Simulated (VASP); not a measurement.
Here is the system:

```
CELL_PARAMETERS angstrom
      0.00000     2.93801     2.93801
      2.93801     0.00000     2.93801
      2.93801     2.93801     0.00000
ATOMIC_POSITIONS crystal
  Eu 0.00000 0.00000 0.00000
  S  0.50000 0.50000 0.50000
```

These are PBE0 hybrid, VASP's PBE PAW potentials (set 64) (plane waves; VASP) values and carry that method's errors. Settings: 520 eV cut-off, 6×6×6 Γ-centred mesh, Gaussian smearing of 0.050 eV, potentials Eu_2 S.

The 4f electrons are frozen in the core of the lanthanide potential, so 4f levels, which can set the real gap, and their magnetism are missing.

Q: Give the stress tensor in GPa (positive for a compressed cell).

A: 
```
-1.25   0.00   0.00
 0.00  -1.25   0.00
 0.00   0.00  -1.25
```
The pressure is its mean diagonal, -1.25 GPa.

The compound is EuS in the rock salt structure. It was relaxed first. The cell's shape comes from a PBE relaxation.
